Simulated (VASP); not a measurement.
Here is the system:

```yaml
crystal:
  lattice:
    - [2.06047, -3.61002, 0.00000]
    - [2.06047, 3.61002, 0.00000]
    - [0.00000, 0.00000, 5.90046]
  atoms:
    - { symbol: Mn, position: [0.00000, 0.00000, 0.50000], spin: 3.6 }
    - { symbol: Mn, position: [0.00000, 0.00000, 0.00000], spin: 3.6 }
    - { symbol: Sb, position: [0.33333, 0.66667, 0.25000] }
    - { symbol: Sb, position: [0.67695, 0.34362, 0.75000] }
```

Calculation: PBE GGA, VASP's PBE PAW potentials (set 64) (plane waves; VASP). Numerical set-up: 400 eV cut-off, 8×8×5 Γ-centred mesh, first-order Methfessel-Paxton smearing of 0.10 eV, potentials Mn_pv Sb.

The moments were started parallel, and other spin orders were not tried in this run.

**Question.** Give the force on each atom (eV/Å).

**Answer.** 
```csv
atom,Fx,Fy,Fz
Mn1,0.108,0.005,-0.006
Mn2,0.108,0.005,0.006
Sb3,0.006,0.043,0.000
Sb4,-0.222,-0.052,0.000
```

**Question.** Give the stress tensor in GPa (positive for a compressed cell).

**Answer.** 
```
-2.69   0.30   0.00
 0.30  -3.50   0.00
 0.00   0.00  -5.22
```
The pressure is its mean diagonal, -3.80 GPa.

The compound is MnSb in the NiAs type structure. The cell was not relaxed at this level, atoms are displaced from their ideal sites.
